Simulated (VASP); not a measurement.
Ta2C: single point with PBEsol

The system is Ta2C.

```
CELL_PARAMETERS angstrom
3.10590 0.00000 0.00000
-1.55295 2.68979 0.00000
0.00000 0.00000 4.94640
ATOMIC_POSITIONS crystal
Ta 0.67865 0.34142 0.75177
Ta 0.32986 0.66621 0.25917
C 0.01100 0.99955 0.00600
```

The cell isn't the ideal one: atoms moved at random, drawn with an rms of 0.05 Å.

```yaml
Program: VASP 6.6.1
Task: single point
Functional: PBEsol
Potentials_or_basis: VASP PAW PBE potentials, release 64 (Ta_pv, C)
Cutoff: 520 eV
k_mesh: 10 × 10 × 6
Occupations: fermi-dirac, width 0.05 eV
Spin: no spin polarisation
Ladder: free
Further_INCAR_settings: ALGO = Normal; EDIFF = 1e-07; NBANDS = 20
```

- Pressure: -3.0 GPa
- Largest force: 0.549 eV/Å
- Band gap on the k mesh: none (metal or under the smearing width)

Forces in eV/Å, atoms in the order of the input:
```
Ta   0.069 -0.223  0.213
Ta   0.430 -0.001 -0.159
C   -0.498  0.224 -0.055
```

Stress tensor (GPa, compression positive):
```
-2.61  0.02  0.99
 0.02 -2.71  0.59
 0.99  0.59 -3.77
```

Levels at points of the mesh, in eV from the Fermi level:
| k point | band 11 | band 12 | band 13 | band 14 | band 15 | band 16 |
| --- | --- | --- | --- | --- | --- | --- |
| (0.00, 0.00, 0.00) | -3.05 | -0.06 | 0.45 | 0.54 | 1.02 | 1.20 |
| (0.50, 0.00, 0.00) | -3.68 | -1.81 | -0.35 | 3.36 | 3.43 | 4.61 |
| (0.00, 0.50, 0.00) | -3.71 | -1.82 | -0.21 | 3.12 | 3.46 | 4.62 |
| (0.50, 0.50, 0.00) | -3.74 | -1.82 | -0.22 | 3.14 | 3.47 | 4.61 |
| (0.00, 0.00, 0.50) | -1.87 | -1.55 | -0.31 | -0.27 | 2.87 | 2.97 |
| (0.50, 0.00, 0.50) | -2.48 | -1.15 | -1.07 | 1.46 | 1.63 | 4.30 |
| (0.00, 0.50, 0.50) | -2.54 | -1.21 | -0.98 | 1.35 | 1.54 | 4.29 |
| (0.50, 0.50, 0.50) | -2.55 | -1.20 | -0.99 | 1.40 | 1.50 | 4.29 |

Wall time 100 s on 1 thread of Intel(R) Xeon(R) 6975P-C (Granite Rapids) (shared host), peak memory 0.34 GiB.

Caveat: the PAW data sets were made with another functional, which shifts forces and pressure a little. The run has no spin-orbit coupling, so splittings on Ta are missing.
